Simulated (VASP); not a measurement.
Method: vdW-DF2, VASP's PBE PAW potentials (set 64) (plane waves; VASP 6.6.1).

Input for VASP

POSCAR:
```
TlCl
1.0
  3.9710440704   0.0000000000   0.0000000000
  0.0000000000   3.9710440704   0.0000000000
  0.0000000000   0.0000000000   3.9710440704
Tl Cl
1 1
direct
  0.0000000000   0.0000000000   0.0000000000
  0.5000000000   0.5000000000   0.5000000000
```

INCAR:
```
! general
SYSTEM   = TlCl
PREC     = Accurate
ENCUT    = 520
LREAL    = .FALSE.
LASPH    = .TRUE.

! electronic loop
EDIFF    = 1E-6
NELM     = 100
ALGO     = Normal
LMAXMIX  = 4

! smearing
ISMEAR   = 0
SIGMA    = 0.05

! functional
GGA      = ML
LUSE_VDW = .TRUE.
AGGAC    = 0.0
ZAB_VDW  = -1.8867

! ions
IBRION   = 2
NSW      = 60
ISIF     = 3
EDIFFG   = -0.01

! output
LWAVE    = .FALSE.
LCHARG   = .FALSE.
```

KPOINTS:
```
kpoints
0
gamma
6 6 6
```

POTCAR, in this order: Tl_d Cl (PBE.64 set). Program: vasp_std.

The run wrote:

### OUTCAR
```
 ion  position               nearest neighbor table
   1  0.000  0.000  0.000-
   2  0.500  0.500  0.500-
  LATTYP: Found a simple cubic cell.
 ALAT       =     3.9710440704
 Subroutine PRICEL returns:
 Original cell was already a primitive cell.
 Subroutine GETGRP returns: Found 48 space group operations
The static configuration has the point symmetry O_h .
The dynamic configuration has the point symmetry O_h .
 Subroutine INISYM returns: Found 48 space group operations
 Subroutine IBZKPT returns following result:
 Found     20 irreducible k-points:

 Following reciprocal coordinates:
            Coordinates               Weight
  0.000000  0.000000  0.000000      1.000000
  0.166667  0.000000  0.000000      6.000000
  0.333333  0.000000  0.000000      6.000000
  0.500000  0.000000  0.000000      3.000000
  0.166667  0.166667  0.000000     12.000000
  0.333333  0.166667  0.000000     24.000000
  0.500000  0.166667  0.000000     12.000000
  0.333333  0.333333  0.000000     12.000000
  0.500000  0.333333  0.000000     12.000000
...
```

### OSZICAR
```
       N       E                     dE             d eps       ncg     rms          rms(c)
DAV:   1     0.103947541758E+03    0.10395E+03   -0.99548E+03   568   0.124E+03
DAV:   2     0.217559655881E+01   -0.10177E+03   -0.99378E+02   704   0.252E+02
DAV:   3    -0.225756223931E+01   -0.44332E+01   -0.44265E+01   626   0.471E+01
DAV:   4    -0.228937525573E+01   -0.31813E-01   -0.31810E-01   692   0.486E+00
DAV:   5    -0.228982442743E+01   -0.44917E-03   -0.44917E-03   650   0.560E-01    0.299E+00
DAV:   6    -0.167975658990E+01    0.61007E+00   -0.12748E+00   632   0.677E+00    0.179E+00
DAV:   7    -0.163759024845E+01    0.42166E-01   -0.24667E-01   572   0.282E+00    0.130E+00
DAV:   8    -0.163352022430E+01    0.40700E-02   -0.40223E-02   584   0.155E+00    0.202E-01
DAV:   9    -0.163244933723E+01    0.10709E-02   -0.48635E-03   688   0.397E-01    0.119E-01
DAV:  10    -0.163273421728E+01   -0.28488E-03   -0.85440E-04   572   0.231E-01    0.407E-02
DAV:  11    -0.163274582328E+01   -0.11606E-04   -0.48978E-05   620   0.642E-02    0.995E-03
DAV:  12    -0.163274850490E+01   -0.26816E-05   -0.34520E-06   584   0.215E-02    0.317E-03
DAV:  13    -0.163274853425E+01   -0.29341E-07   -0.26693E-07   400   0.567E-03
   1 F= -.16327485E+01 E0= -.16327485E+01  d E =-.163275E+01
```

**OUTCAR**
```
------------------------ aborting loop because EDIFF is reached ----------------------------------------
  FORCE on cell =-STRESS in cart. coord.  units (eV):
  Direction    XX          YY          ZZ          XY          YZ          ZX
  --------------------------------------------------------------------------------------
  Total        0.0137668      0.0137668      0.0137668      0.0000000     -0.0000000     -0.0000000
  in kB        0.3522323      0.3522323      0.3522323      0.0000000     -0.0000000     -0.0000000
  external PRESSURE =       0.3522323 kB  Pullay stress =       0.0000000 kB
  volume of cell :       62.62
      direct lattice vectors                 reciprocal lattice vectors
     3.971044070  0.000000000  0.000000000     0.251822942  0.000000000  0.000000000
     0.000000000  3.971044070  0.000000000     0.000000000  0.251822942  0.000000000
     0.000000000  0.000000000  3.971044070     0.000000000  0.000000000  0.251822942
  FREE ENERGIE OF THE ION-ELECTRON SYSTEM (eV)
  ---------------------------------------------------
  free  energy   TOTEN  =        -1.6327485342 eV

  energy  without entropy=       -1.6327485342  energy(sigma->0) =       -1.63274853

 reached required accuracy - stopping structural energy minimisation
```
(Selected blocks of OUTCAR.)

The compound is TlCl in the CsCl type structure. It was relaxed first, which changed the volume by +11 %. The start is the result of an earlier pass.
